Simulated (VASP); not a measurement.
# SrTiO3 in VASP: how settings move the PBE single point

The PBE single point of SrTiO3 (cubic perovskite), under +2.0 % biaxial strain in x and y, free along z is repeated with altered inputs. Which of them can be trusted?

Program: VASP 6.6.1. PAW datasets, plane waves. (Simulation; spin polarisation is off (in the reference).)

### Step 1. Starting point

The cell comes from an earlier relaxation with r2SCAN in another program, then strained, with the atoms relaxed again. Some of the altered inputs switch spin polarisation on.

The symmetry is P4/mmm (No. 123, tetragonal); conventional cell a = 3.985 Å, c = 3.862 Å, 12.27 Å³ an atom. Around Sr lie 12 O at 2.77–2.82 Å; around Ti lie 6 O at 1.93–1.99 Å; around O lie 2 Ti at 1.93 Å and 4 Sr at 2.82 Å; around O lie 2 Ti at 1.99 Å and 4 Sr at 2.77 Å.

The structure in full:

```xyz
5
Lattice="3.9850 0.0000 0.0000 0.0000 3.9850 0.0000 0.0000 0.0000 3.8623" Properties=species:S:1:pos:R:3 pbc="T T T"
Sr    0.0000    0.0000    0.0000
Ti    1.9925    1.9925    1.9312
O     1.9925    1.9925    0.0000
O     1.9925    0.0000    1.9312
O     0.0000    1.9925    1.9312
```

### Step 2. The reference run

Input file INCAR:

```
ENCUT = 520.000000
SIGMA = 0.020000
EDIFF = 1.00e-07
GGA = PE
PREC = Accurate
IBRION = -1
ISIF = 2
ISMEAR = -1
NBANDS = 28
NELM = 120
NSW = 0
LASPH = .TRUE.
LCHARG = .FALSE.
LWAVE = .FALSE.
LREAL = .FALSE.
```

Input file KPOINTS:

```
KPOINTS created by Atomic Simulation Environment
0
Gamma
6 6 6
0 0 0
```

Input file POSCAR:

```
Sr Ti O
 1.0000000000000000
     3.9849885316000000    0.0000000000000000    0.0000000000000000
     0.0000000000000000    3.9849885316000000    0.0000000000000000
     0.0000000000000000    0.0000000000000000    3.8623292521999999
 Sr  Ti  O
   1   1   3
Cartesian
  0.0000000000000000  0.0000000000000000  0.0000000000000000
  1.9924942657999998  1.9924942657999998  1.9311646260999999
  1.9924942657999998  1.9924942657999998  0.0000000000000000
  1.9924942657999998  0.0000000000000000  1.9311646260999999
  0.0000000000000000  1.9924942657999998  1.9311646260999999
```

A file KPOINTS_OPT adds named points for the levels; it doesn't enter the self-consistent loop.

Potentials: the recommended PBE PAW datasets, 40 valence electrons.

Command:

```bash
mpirun -np 1 vasp_std
```

The closing lines of the self-consistent loop in OSZICAR:

```text
DAV:  17    -0.400757604969E+02    0.67350E-06   -0.50996E-06  2604   0.273E-02    0.236E-03
DAV:  18    -0.400757606661E+02   -0.16914E-06   -0.43727E-07  2792   0.451E-03    0.145E-03
DAV:  19    -0.400757606190E+02    0.47065E-07   -0.45795E-08  1472   0.238E-03
   1 F= -.40075761E+02 E0= -.40075761E+02  d E =-.261847E-11
```

Wall time 71 s (1 MPI rank of Intel Xeon Platinum 8488C, shared host); peak memory 0.25 GiB.

It gives: energy (σ→0) -40.0758 eV, pressure -0.07 GPa, gap on the mesh 1.75 eV.

### Step 3. Try 1

Input file INCAR:

```
ENCUT = 520.000000
EDIFF = 1.00e-07
GGA = PE
PREC = Accurate
IBRION = -1
ISIF = 2
NBANDS = 28
NELM = 120
NSW = 0
LASPH = .TRUE.
LCHARG = .FALSE.
LWAVE = .FALSE.
LREAL = .FALSE.
ISMEAR = -5
SIGMA = 0.3
ISYM = -1
```

Input file KPOINTS:

```
KPOINTS created by Atomic Simulation Environment
0
Gamma
4 4 4
0 0 0
```

POSCAR is that of step 2.

Command:

```bash
mpirun -np 1 vasp_std
```

Standard output, without the iteration lines:

```text
POSCAR found type information on POSCAR SrTiO
 POSCAR found :  3 types and       5 ions
 LDA part: xc-table for (Slater+PW92), standard interpolation
 POSCAR, INCAR and KPOINTS ok, starting setup
 FFT: planning ... GRIDC
 FFT: planning ... GRID_SOFT
 FFT: planning ... GRID
 WAVECAR not read
 entering main loop
```

OSZICAR:

```text
N       E                     dE             d eps       ncg     rms          rms(c)
DAV:   1     0.433449610555E+03    0.43345E+03   -0.21377E+04  3584   0.158E+03
DAV:   2    -0.399126690434E+01   -0.43744E+03   -0.41895E+03  4060   0.437E+02
DAV:   3    -0.482579772135E+02   -0.44267E+02   -0.43911E+02  4888   0.135E+02
DAV:   4    -0.504305743915E+02   -0.21726E+01   -0.21680E+01  5460   0.255E+01
DAV:   5    -0.504920373359E+02   -0.61463E-01   -0.61450E-01  5040   0.348E+00    0.257E+01
DAV:   6    -0.401170152127E+02    0.10375E+02   -0.52909E+01  5100   0.633E+01    0.141E+01
DAV:   7    -0.401491556232E+02   -0.32140E-01   -0.81917E+00  4788   0.212E+01    0.104E+01
DAV:   8    -0.401136002832E+02    0.35555E-01   -0.13498E+00  4276   0.120E+01    0.304E+00
DAV:   9    -0.400732615362E+02    0.40339E-01   -0.28973E-01  4708   0.467E+00    0.125E+00
DAV:  10    -0.400631377809E+02    0.10124E-01   -0.93759E-02  4676   0.233E+00    0.613E-01
DAV:  11    -0.400588342004E+02    0.43036E-02   -0.19381E-02  5692   0.121E+00    0.130E-01
DAV:  12    -0.400588112664E+02    0.22934E-04   -0.12752E-03  4324   0.384E-01    0.122E-01
DAV:  13    -0.400588113525E+02   -0.86074E-07   -0.19849E-04  5684   0.116E-01    0.337E-02
DAV:  14    -0.400588156377E+02   -0.42852E-05   -0.17345E-04  4592   0.783E-02    0.304E-02
DAV:  15    -0.400588094211E+02    0.62165E-05   -0.34876E-05  4624   0.619E-02    0.109E-02
DAV:  16    -0.400588096763E+02   -0.25515E-06   -0.58827E-06  4316   0.192E-02    0.887E-03
DAV:  17    -0.400588096221E+02    0.54124E-07   -0.11497E-06  4248   0.116E-02    0.185E-03
DAV:  18    -0.400588096507E+02   -0.28544E-07   -0.10444E-07  2636   0.255E-03
   1 F= -.40058810E+02 E0= -.40058810E+02  d E =0.000000E+00
```

Parts of OUTCAR:

```text
k-points           NKPTS =     64   k-points in BZ     NKDIM =     64   number of bands    NBANDS=     28

   NELECT =      40.0000    total number of electrons

   dimension x,y,z NGX =    30 NGY =   30 NGZ =   30
   dimension x,y,z NGXF=    60 NGYF=   60 NGZF=   60

  energy-cutoff  :      520.00
  volume of cell :       61.33
      direct lattice vectors                 reciprocal lattice vectors
     3.984988532  0.000000000  0.000000000     0.250941751  0.000000000  0.000000000
     0.000000000  3.984988532  0.000000000     0.000000000  0.250941751  0.000000000
     0.000000000  0.000000000  3.862329252     0.000000000  0.000000000  0.258911122

 k-points in reciprocal lattice and weights: KPOINTS created by Atomic Simulation Env
   0.00000000  0.00000000  0.00000000       0.016
   0.25000000  0.00000000  0.00000000       0.016
   0.50000000  0.00000000  0.00000000       0.016
  -0.25000000  0.00000000  0.00000000       0.016
   0.00000000  0.25000000  0.00000000       0.016
   0.25000000  0.25000000  0.00000000       0.016
   0.50000000  0.25000000  0.00000000       0.016
  -0.25000000  0.25000000  0.00000000       0.016
[... 56 more k-points ...]

 E-fermi :   3.9975

 k-point     1 :       0.0000    0.0000    0.0000
  band No.  band energies     occupation
      1     -52.6769      2.00000
      2     -28.9540      2.00000
      3     -28.9193      2.00000
      4     -28.8977      2.00000
      5     -28.8977      2.00000
      6     -13.4116      2.00000
      7     -12.4904      2.00000
      8     -12.3653      2.00000
      9     -10.9484      2.00000
     10     -10.9484      2.00000
     11     -10.9088      2.00000
     12       1.0744      2.00000
     13       1.0744      2.00000
     14       1.2362      2.00000
     15       2.7762      2.00000
     16       2.7762      2.00000
     17       2.8850      2.00000
     18       3.5522      2.00000
     19       3.5522      2.00000
     20       3.5769      2.00000
     21       5.6790      0.00000
     22       5.7326      0.00000
     23       5.7326      0.00000
     24       7.8900      0.00000
     25       8.1173      0.00000
     26       9.1609      0.00000
     27       9.4411      0.00000
     28       9.9025      0.00000

[... the tables of k-points 2 to 64 left out ...]

  Total       -0.9093595     -0.9093687      1.7922533      0.0000069      0.0000021     -0.0000007
  in kB      -23.7543269    -23.7545683     46.8173188      0.0001803      0.0000558     -0.0000189
  external PRESSURE =      -0.2305255 kB  Pullay stress =       0.0000000 kB

 POSITION                                       TOTAL-FORCE (eV/Angst)
 -----------------------------------------------------------------------------------
      0.00000      0.00000      0.00000        -0.000001      0.000001      0.000002
      1.99249      1.99249      1.93116         0.000005     -0.000003     -0.000002
      1.99249      1.99249      0.00000        -0.000001      0.000001     -0.000001
      1.99249      0.00000      1.93116        -0.000001      0.000001      0.000001
      0.00000      1.99249      1.93116        -0.000002      0.000000      0.000000
 -----------------------------------------------------------------------------------
    total drift:                                0.000006     -0.000002      0.000000

  FREE ENERGIE OF THE ION-ELECTRON SYSTEM (eV)
  ---------------------------------------------------
  free  energy   TOTEN  =       -40.0588096507 eV

  energy  without entropy=      -40.0588096507  energy(sigma->0) =      -40.05880965
```

Wall time 100 s (1 MPI rank of Intel Xeon Platinum 8488C, shared host); peak memory 0.25 GiB.

Changed: ISMEAR = -5, SIGMA = 0.3, ISYM = -1, mesh 4×4×4. The run ends normally. Against the reference the energy moves by +3.4 meV/atom.

### Step 4. Try 2

INCAR: that of step 2 with these lines changed.

```diff
@@ -15 +15,2 @@
 LREAL = .FALSE.
+NELECT = 40.1
```

KPOINTS is that of step 2.

POSCAR is that of step 2.

Command:

```bash
mpirun -np 1 vasp_std
```

Printed to the terminal (iteration lines stand in OSZICAR):

```text
POSCAR found type information on POSCAR SrTiO
 POSCAR found :  3 types and       5 ions
 LDA part: xc-table for (Slater+PW92), standard interpolation
 POSCAR, INCAR and KPOINTS ok, starting setup
 FFT: planning ... GRIDC
 FFT: planning ... GRID_SOFT
 FFT: planning ... GRID
 WAVECAR not read
 entering main loop
 the old and the new charge density differ
    0.256E+01
```

OSZICAR:

```text
N       E                     dE             d eps       ncg     rms          rms(c)
DAV:   1     0.435795735122E+03    0.43580E+03   -0.21462E+04  2240   0.159E+03
DAV:   2    -0.306742083726E+01   -0.43886E+03   -0.41929E+03  2556   0.442E+02
DAV:   3    -0.474472710944E+02   -0.44380E+02   -0.44070E+02  3160   0.135E+02
DAV:   4    -0.495601168653E+02   -0.21128E+01   -0.21077E+01  3344   0.249E+01
DAV:   5    -0.496211040025E+02   -0.60987E-01   -0.60975E-01  3048   0.356E+00    0.256E+01
DAV:   6    -0.395805999297E+02    0.10041E+02   -0.53980E+01  3180   0.628E+01    0.141E+01
DAV:   7    -0.395776274152E+02    0.29725E-02   -0.82168E+00  2984   0.214E+01    0.106E+01
DAV:   8    -0.395237119738E+02    0.53915E-01   -0.12272E+00  2764   0.110E+01    0.301E+00
DAV:   9    -0.395047211876E+02    0.18991E-01   -0.24930E-01  2896   0.418E+00    0.116E+00
DAV:  10    -0.394948424092E+02    0.98788E-02   -0.81222E-02  3032   0.258E+00    0.525E-01
DAV:  11    -0.394920903352E+02    0.27521E-02   -0.12834E-02  3252   0.998E-01    0.156E-01
DAV:  12    -0.394919650207E+02    0.12531E-03   -0.11939E-03  2620   0.329E-01    0.110E-01
DAV:  13    -0.394919419736E+02    0.23047E-04   -0.36226E-04  3536   0.139E-01    0.264E-02
DAV:  14    -0.394919457399E+02   -0.37663E-05   -0.77444E-05  2808   0.522E-02    0.195E-02
DAV:  15    -0.394919471885E+02   -0.14487E-05   -0.51366E-06  2944   0.213E-02    0.143E-02
DAV:  16    -0.394919460097E+02    0.11788E-05   -0.98700E-06  2740   0.193E-02    0.802E-03
DAV:  17    -0.394919461031E+02   -0.93414E-07   -0.13478E-06  2584   0.114E-02    0.106E-03
DAV:  18    -0.394919460821E+02    0.21029E-07   -0.11913E-07  1960   0.289E-03
   1 F= -.39491946E+02 E0= -.39491455E+02  d E =-.981446E-03
```

From OUTCAR:

```text
k-points           NKPTS =     40   k-points in BZ     NKDIM =     40   number of bands    NBANDS=     28

   NELECT =      40.1000    total number of electrons

   dimension x,y,z NGX =    30 NGY =   30 NGZ =   30
   dimension x,y,z NGXF=    60 NGYF=   60 NGZF=   60

  energy-cutoff  :      520.00
  volume of cell :       61.33
      direct lattice vectors                 reciprocal lattice vectors
     3.984988532  0.000000000  0.000000000     0.250941751  0.000000000  0.000000000
     0.000000000  3.984988532  0.000000000     0.000000000  0.250941751  0.000000000
     0.000000000  0.000000000  3.862329252     0.000000000  0.000000000  0.258911122

 k-points in reciprocal lattice and weights: KPOINTS created by Atomic Simulation Env
   0.00000000  0.00000000  0.00000000       0.005
   0.16666667  0.00000000  0.00000000       0.019
   0.33333333  0.00000000  0.00000000       0.019
   0.50000000  0.00000000  0.00000000       0.009
   0.16666667  0.16666667  0.00000000       0.019
   0.33333333  0.16666667  0.00000000       0.037
   0.50000000  0.16666667  0.00000000       0.019
   0.33333333  0.33333333  0.00000000       0.019
[... 32 more k-points ...]

 E-fermi :   5.9897

 k-point     1 :       0.0000    0.0000    0.0000
  band No.  band energies     occupation
      1     -52.4195      2.00000
      2     -29.0426      2.00000
      3     -28.6784      2.00000
      4     -28.6523      2.00000
      5     -28.6523      2.00000
      6     -13.3906      2.00000
      7     -12.4624      2.00000
      8     -12.3417      2.00000
      9     -11.0328      2.00000
     10     -11.0328      2.00000
     11     -10.9938      2.00000
     12       1.0989      2.00000
     13       1.0989      2.00000
     14       1.2647      2.00000
     15       2.7864      2.00000
     16       2.7864      2.00000
     17       2.8918      2.00000
     18       3.5799      2.00000
     19       3.5799      2.00000
     20       3.6057      2.00000
     21       5.8431      1.99869
     22       5.8993      1.97845
     23       5.8993      1.97845
     24       8.1072      0.00000
     25       8.3265      0.00000
     26       9.0844      0.00000
     27       9.3645      0.00000
     28       9.8493      0.00000

[... the tables of k-points 2 to 40 left out ...]

  Total        0.0661765      0.0661765      2.7775466      0.0000000     -0.0000000      0.0000000
  in kB        1.7286646      1.7286646     72.5551920      0.0000000     -0.0000000      0.0000000
  external PRESSURE =      25.3375071 kB  Pullay stress =       0.0000000 kB

 POSITION                                       TOTAL-FORCE (eV/Angst)
 -----------------------------------------------------------------------------------
      0.00000      0.00000      0.00000         0.000000      0.000000      0.000000
      1.99249      1.99249      1.93116         0.000000      0.000000      0.000000
      1.99249      1.99249      0.00000         0.000000      0.000000      0.000000
      1.99249      0.00000      1.93116         0.000000      0.000000      0.000000
      0.00000      1.99249      1.93116         0.000000      0.000000      0.000000
 -----------------------------------------------------------------------------------
    total drift:                                0.000000      0.000000     -0.000000

  FREE ENERGIE OF THE ION-ELECTRON SYSTEM (eV)
  ---------------------------------------------------
  free  energy   TOTEN  =       -39.4919460821 eV

  energy  without entropy=      -39.4909646362  energy(sigma->0) =      -39.49145536
```

Run time: 80 s. Hardware: 1 MPI rank of Intel Xeon Platinum 8488C, shared host; peak memory 0.22 GiB.

Changed: NELECT = 40.1. VASP runs to the end. Its total energy is on another scale than the reference's; the pressure goes from -0.1 to 2.5 GPa. The pressure of a charged cell depends on the background and is no physical response. The cell is charged, with a uniform background to balance it.

(Part 1 of 2 ends here.)
